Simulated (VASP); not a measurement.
Consider the following.

```
Mg2Si
1.0
    0.00000     3.23850     3.23850
    3.23850     0.00000     3.23850
    3.23850     3.23850     0.00000
Mg Si
2 1
Direct
  0.25000   0.25000   0.25000
  0.75000   0.75000   0.75000
  0.00000   0.00000   0.00000
```

These are PBE GGA, VASP's PBE PAW potentials (set 64) (plane waves; VASP 6.6.1) values and carry that method's errors. Run with 400 eV cut-off, 6×6×6 Γ-centred mesh, Fermi-Dirac smearing of 0.50 eV, potentials Mg Si.

Give the stress tensor in GPa (positive for a compressed cell).

```
-1.87   0.00   0.00
 0.00  -1.87   0.00
 0.00   0.00  -1.87
```
The pressure is its mean diagonal, -1.87 GPa.

The compound is Mg2Si in the antifluorite structure. The cell was not relaxed at this level. The run is one of a series of settings (ISMEAR = -1, SIGMA = 0.5 against the base run), some of them coarse on purpose.
